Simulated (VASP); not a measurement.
A cell of HgSe (zinc blende) near equilibrium:

```yaml
crystal:
  lattice:
    - [0.00000, 3.07170, 3.07170]
    - [3.07170, 0.00000, 3.07170]
    - [3.07170, 3.07170, 0.00000]
  atoms:
    - { symbol: Hg, position: [0.00000, 0.00000, 0.00000] }
    - { symbol: Se, position: [0.25000, 0.25000, 0.25000] }
```

Computed with PBEsol GGA, VASP's PBE PAW potentials (set 64) (plane waves; VASP).

```
run               ΔE (meV/atom)    σxx    σyy    σzz  largest shear component, with its sign (GPa)
----------------  -------------  -----  -----  -----  --------------------------------------------
as it is                    0.0   0.04   0.04   0.04                                          0.00
after one change            1.7  -0.84  -0.99  -0.99                                          0.00
```
Stress is in GPa, positive when the cell is compressed.

Task: Name the change that produced these shifts.
A) isotropic strain of +4.0 %
B) biaxial strain of +1.0 % in the yz plane
C) uniaxial strain of +3.0 % along z
D) biaxial strain of -1.5 % in the xy plane

Result: B, biaxial strain of +1.0 % in the yz plane

The compound is HgSe in the zinc blende structure.
